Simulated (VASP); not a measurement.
# LaN (F-43m) in VASP: single point with PBE

Aim: the single point of LaN with PBE.

Program: VASP 6.6.1. These are calculated values, not measurements. Logs are shortened: lines on timing, memory, paths and dates and some standing lists are left out, and cuts for length are marked.

### Step 1. The cell of the first run

It takes space group F-43m (No. 216, cubic). The conventional cell has a = 5.823 Å, b = 5.823 Å, c = 5.823 Å, α = 90.00°, β = 90.00°, γ = 90.00°. Within 3.3 Å of La (site symmetry -43m) lie 4 N at 2.52 Å. N (site symmetry -43m) has 4 La at 2.52 Å within 3.3 Å.

### Step 2. Single point, PBE (strain +3.9%)

INCAR

```
PREC     = Accurate       # precision mode
ENCUT    = 600            # plane-wave cutoff, eV
EDIFF    = 1E-6           # SCF threshold, eV
ISMEAR   = -1             # smearing method
SIGMA    = 0.02           # smearing width, eV
LREAL    = False          # projectors in reciprocal space
LASPH    = True           # aspherical terms in the spheres
NELM     = 200            # most SCF steps
ALGO     = Normal         # electronic algorithm
ISIF     = 2              # what is computed and relaxed
LWAVE    = False          # write WAVECAR
LCHARG   = False          # write CHGCAR
GGA      = PE             # functional
NBANDS   = 15             # bands
GGA_COMPAT= False        
LMAXMIX  = 6              # l up to which the mixer works
```

KPOINTS

```
regular mesh
0
Gamma
  8 8 8
```

POSCAR

```
LaN
1.0
    0.0000000000      2.9116774541      2.9116774541
    2.9116774541      0.0000000000      2.9116774541
    2.9116774541      2.9116774541      0.0000000000
La N
1 1
Direct
    0.0000000000      0.0000000000      0.0000000000
    0.2500000000      0.2500000000      0.2500000000
```

Potentials or basis: VASP PAW PBE potentials, release 64 (La, N).

Run with:

```
> cat potpaw_PBE.64/La/POTCAR potpaw_PBE.64/N/POTCAR > POTCAR
> mpirun -np 1 vasp_std > vasp.out
```

OUTCAR:

```text
PREC = Accurate
   ENCUT = 600
   EDIFF = 1E-6
   ISMEAR = -1
   LREAL = False
   LASPH = True
   NELM = 200
   ISIF = 2
   GGA = PE

 ion  position               nearest neighbor table
   1  0.000  0.000  0.000-   2 2.52   2 2.52   2 2.52   2 2.52
   2  0.250  0.250  0.250-   1 2.52   1 2.52   1 2.52   1 2.52

  LATTYP: Found a face centered cubic cell.
 ALAT       =     5.8233549082

  Lattice vectors:

 A1 = (   0.0000000000,   2.9116774541,   2.9116774541)
 A2 = (   2.9116774541,   0.0000000000,   2.9116774541)
 A3 = (   2.9116774541,   2.9116774541,   0.0000000000)

Analysis of symmetry for initial positions (statically):
=====================================================================
 Subroutine PRICEL returns:
 Original cell was already a primitive cell.

 Routine SETGRP: Setting up the symmetry group for a
 face centered cubic supercell.

 Subroutine GETGRP returns: Found 24 space group operations
 (whereof 24 operations were pure point group operations)
 out of a pool of 48 trial point group operations.

The static configuration has the point symmetry T_d .

Analysis of symmetry for dynamics (positions and initial velocities):
=====================================================================
 Subroutine PRICEL returns:
 Original cell was already a primitive cell.

 Routine SETGRP: Setting up the symmetry group for a
 face centered cubic supercell.

 Subroutine GETGRP returns: Found 24 space group operations
 (whereof 24 operations were pure point group operations)
 out of a pool of 48 trial point group operations.

The dynamic configuration has the point symmetry T_d .

 Subroutine INISYM returns: Found 24 space group operations
 (whereof 24 operations are pure point group operations),
 and found     1 'primitive' translations

----------------------------------------------------------------------------------------

                                     Primitive cell

  volume of cell :      49.3696

  direct lattice vectors                    reciprocal lattice vectors
     0.000000000  2.911677454  2.911677454    -0.171722317  0.171722317  0.171722317
     2.911677454  0.000000000  2.911677454     0.171722317 -0.171722317  0.171722317
     2.911677454  2.911677454  0.000000000     0.171722317  0.171722317 -0.171722317

  length of vectors
     4.117733745  4.117733745  4.117733745     0.297431779  0.297431779  0.297431779

  position of ions in fractional coordinates (direct lattice)
     0.000000000  0.000000000  0.000000000
     0.250000000  0.250000000  0.250000000

  ion indices of the primitive-cell ions
   primitive index   ion index
                 1           1
                 2           2

----------------------------------------------------------------------------------------

 KPOINTS: regular mesh

Automatic generation of k-mesh.
 Grid dimensions read from file:
 generate k-points for:    8    8    8

 Generating k-lattice:

  Cartesian coordinates                     Fractional coordinates (reciprocal lattice)
    -0.021465290  0.021465290  0.021465290     0.125000000  0.000000000  0.000000000
     0.021465290 -0.021465290  0.021465290     0.000000000  0.125000000  0.000000000
     0.021465290  0.021465290 -0.021465290     0.000000000  0.000000000  0.125000000

  Length of vectors
     0.037178972  0.037178972  0.037178972

  Shift w.r.t. Gamma in fractional coordinates (k-lattice)
     0.000000000  0.000000000  0.000000000

 Subroutine IBZKPT returns following result:
 ===========================================

 Found     29 irreducible k-points:

 Following reciprocal coordinates:
            Coordinates               Weight
  0.000000  0.000000  0.000000      1.000000
  0.125000  0.000000  0.000000      8.000000
  0.250000  0.000000  0.000000      8.000000
  0.375000  0.000000  0.000000      8.000000
  0.500000  0.000000  0.000000      4.000000
  0.125000  0.125000  0.000000      6.000000
[... 16 lines left out ...]
  0.500000  0.250000  0.125000     48.000000
 -0.375000  0.250000  0.125000     24.000000
 [... further k-points ...]
   k-points           NKPTS =     29   k-points in BZ     NKDIM =     29   number of bands    NBANDS=     15
   number of dos      NEDOS =    301   number of ions     NIONS =      2
   total plane-waves  NPLWV =  46656
   dimension x,y,z NGX =    36 NGY =   36 NGZ =   36
   dimension x,y,z NGXF=    72 NGYF=   72 NGZF=   72
   ions per type =               1   1
   NGX,Y,Z   is equivalent  to a cutoff of  14.53, 14.53, 14.53 a.u.
   NGXF,Y,Z  is equivalent  to a cutoff of  29.07, 29.07, 29.07 a.u.
 SYSTEM =  unknown system
   PREC   = accura    normal or accurate (medium, high low for compatibility)
   ISTART =      0    job   : 0-new  1-cont  2-samecut
   ICHARG =      2    charge: 1-file 2-atom 10-const
   ISPIN  =      1    spin polarized calculation?
   LNONCOLLINEAR =      F non collinear calculations
   LSORBIT =      F    spin-orbit coupling
   LASPH  =      T    aspherical Exc in radial PAW
   ENCUT  =  600.0 eV  44.10 Ry    6.64 a.u.   8.22  8.22  8.22*2*pi/ulx,y,z
   NELM   =    200;   NELMIN=  2; NELMDL= -5     # of ELM steps
   EDIFF  = 0.1E-05   stopping-criterion for ELM
   LREAL  =      F    real-space projection
   EDIFFG = 0.1E-04   stopping-criterion for IOM
   NSW    =      0    number of steps for IOM
   IBRION =     -1    ionic relax: 0-MD 1-quasi-New 2-CG
   NFREE  =      0    steps in history (QN), initial steepest desc. (CG)
   ISIF   =      2    stress and relaxation
   ISYM   =      2    0-nonsym 1-usesym 2-fastsym
   POTIM  = 0.5000    time-step for ionic-motion
   TEBEG  =    0.0;   TEEND  =   0.0 temperature during run
   PSTRESS=    0.0 pullay stress
   NELECT =      16.0000    total number of electrons
   NUPDOWN=      -1.0000    fix difference up-down
   EMIN   =  10.00;   EMAX   =-10.00  energy-range for DOS
   EFERMI =   0.00;   METHOD = LEGACY
   ISMEAR =    -1;   SIGMA  =   0.02  broadening in eV -4-tet -1-fermi 0-gaus
   EFERMI_NEDOS =   21; number of points for ismear=-14 and -15
   IALGO  =     38    algorithm
   IMIX   =      4    mixing-type and parameters
     AMIX     =   0.40;   BMIX     =  1.00
     AMIX_MAG =   1.60;   BMIX_MAG =  1.00
  volume/ion in A,a.u.               =      24.68       166.58
  Fermi-wavevector in a.u.,A,eV,Ry     =   1.124505  2.125007 17.204737  1.264512
  Thomas-Fermi vector in A             =   2.261178
   LORBIT       =      0    0 simple, 1 ext, 2 COOP (PROOUT), +10 PAW based schemes
   GGA     = PE    functional components
   LHFCALC =     F    Hartree Fock is set to
   AEXX    =    0.0000 exact exchange contribution
   IVDW    =     0    specifies the selected vdW correction
   LEPSILON=     F    determine dielectric tensor
   LRPA    =     F    only Hartree local field effects (RPA)
 non-spin polarized calculation
  energy-cutoff  :      600.00
  volume of cell :       49.37
 maximum number of plane-waves:      1676
 NGX is ok and might be reduce to    36
   NGX = 17   NGY = 17   NGZ = 17

 number of electron      16.0000001 magnetization

 Free energy of the ion-electron system (eV)
  ---------------------------------------------------
  ext. energy  EPLUGINS =         0.00000000
  ---------------------------------------------------
  free energy    TOTEN  =       -15.62206054 eV

  energy without entropy =      -15.62206054  energy(sigma->0) =      -15.62206054

 E-fermi :   5.5408     XC(G=0):  -9.0833

 val. band max:        5.0435550558   @ k =   0.5000   0.5000   0.0000
 cond. band min:       6.1421250748   @ k =   0.0000   0.0000   0.0000
 fundamental gap:      1.0985700191
 Fermi energy:         5.5407880340

 k-point     1 :       0.0000    0.0000    0.0000
  band No.  band energies     occupation
      1     -26.1336      2.00000
      2      -9.5792      2.00000
      3      -9.5792      2.00000
      4      -9.5792      2.00000
      5      -6.3204      2.00000
      6       3.4848      2.00000
      7       3.4848      2.00000
      8       3.4848      2.00000
      9       6.1421      0.00000
     10       8.5385      0.00000
     11       8.5385      0.00000
     12       8.5385      0.00000
     13       8.9765      0.00000
     14       8.9765      0.00000
     15       8.9765      0.00000

 k-point     2 :       0.1250    0.0000    0.0000
  band No.  band energies     occupation
      1     -26.1218      2.00000
      2      -9.7966      2.00000
      3      -9.5963      2.00000
      4      -9.5963      2.00000
      5      -6.1380      2.00000
      6       3.4172      2.00000
      7       3.5688      2.00000
      8       3.5688      2.00000
      9       6.6016      0.00000
     10       8.5088      0.00000
     11       8.5119      0.00000
     12       8.5119      0.00000
     13       8.9373      0.00000
     14       8.9373      0.00000
     15       8.9782      0.00000

 k-point     3 :       0.2500    0.0000    0.0000
  band No.  band energies     occupation
      1     -26.0930      2.00000
      2     -10.2379      2.00000
      3      -9.6369      2.00000
      4      -9.6369      2.00000
      5      -5.8015      2.00000
      6       3.5449      2.00000
      7       3.7554      2.00000
      8       3.7554      2.00000
      9       7.3210      0.00000
     10       8.4629      0.00000
     11       8.4629      0.00000
     12       8.4904      0.00000
     13       8.8816      0.00000
     14       8.8816      0.00000
     15       8.9824      0.00000
[... 343 lines left out ...]
 k-point    23 :       0.5000    0.2500    0.1250
  band No.  band energies     occupation
      1     -26.0480      2.00000
      2     -10.6065      2.00000
      3      -9.9093      2.00000
      4      -9.7381      2.00000
      5      -5.3528      2.00000
      6       3.6431      2.00000
      7       4.1233      2.00000
      8       4.4340      2.00000
      9       7.5188      0.00000
     10       8.2131      0.00000
     11       8.5540      0.00000
     12       8.6469      0.00000
     13       8.8173      0.00000
     14       8.9056      0.00000
     15       9.0311      0.00000

 k-point    24 :      -0.3750    0.2500    0.1250
  band No.  band energies     occupation
      1     -26.0382      2.00000
      2     -10.6893      2.00000
      3      -9.9490      2.00000
      4      -9.7617      2.00000
      5      -5.2765      2.00000
      6       3.8867      2.00000
      7       4.0825      2.00000
      8       4.5963      2.00000
      9       7.3781      0.00000
     10       8.3151      0.00000
     11       8.5355      0.00000
     12       8.6123      0.00000
     13       8.8612      0.00000
     14       8.8735      0.00000
     15       9.0242      0.00000

 [... further k-points ...]
[... 5 lines left out ...]
  --------------------------------------------------------------------------------------
  -------------------------------------------------------------------------------------
  Total       -2.4445817     -2.4445817     -2.4445817     -0.0000000     -0.0000000      0.0000000
  in kB      -79.3332706    -79.3332706    -79.3332706     -0.0000000     -0.0000000      0.0000000
  external PRESSURE =     -79.3332706 kB  Pullay stress =       0.0000000 kB

 VOLUME and BASIS-vectors are now :
 -----------------------------------------------------------------------------
  energy-cutoff  :      600.00
  volume of cell :       49.37
      direct lattice vectors                 reciprocal lattice vectors
     0.000000000  2.911677454  2.911677454    -0.171722317  0.171722317  0.171722317
     2.911677454  0.000000000  2.911677454     0.171722317 -0.171722317  0.171722317
     2.911677454  2.911677454  0.000000000     0.171722317  0.171722317 -0.171722317

 POSITION                                       TOTAL-FORCE (eV/Angst)
 -----------------------------------------------------------------------------------
      0.00000      0.00000      0.00000        -0.000000     -0.000000     -0.000000
      1.45584      1.45584      1.45584         0.000000      0.000000      0.000000
 -----------------------------------------------------------------------------------
    total drift:                               -0.000000     -0.000000     -0.000000

  FREE ENERGIE OF THE ION-ELECTRON SYSTEM (eV)
  ---------------------------------------------------
  free  energy   TOTEN  =       -15.6220605411 eV

  energy  without entropy=      -15.6220605411  energy(sigma->0) =      -15.62206054
```

Run time: 38 s. Hardware: 1 thread of Intel Xeon (Emerald Rapids), shared host; peak memory 0.23 GiB.

What came out:

```yaml
Free_energy: -15.6221 eV
Pressure: -7.9 GPa
Band_gap_on_the_k_mesh: 1.10 eV (least direct gap 2.08 eV)
```

Levels at points of the mesh, in eV from the valence-band top:
| k point | band 4 | band 5 | band 6 | band 7 | band 8 | band 9 | band 10 | band 11 | band 12 | band 13 |
| --- | --- | --- | --- | --- | --- | --- | --- | --- | --- | --- |
| (0.00, 0.00, 0.00) | -14.62 | -11.36 | -1.56 | -1.56 | -1.56 | 1.10 | 3.49 | 3.49 | 3.49 | 3.93 |
| (0.50, 0.00, 0.00) | -14.74 | -10.53 | -1.08 | -1.08 | -0.69 | 2.48 | 3.41 | 3.44 | 3.44 | 3.83 |
| (0.50, 0.50, 0.00) | -14.92 | -10.26 | -2.12 | 0.00 | 0.00 | 2.08 | 3.15 | 3.58 | 3.73 | 3.73 |

Caveat: the cell differs from its parent crystal (strain +3.9%); the cell stands under tension; the structure was generated, so it needn't be the stable form of LaN; spin-orbit coupling is left out, which moves the levels of the heavy elements. A k mesh can miss the band edges.
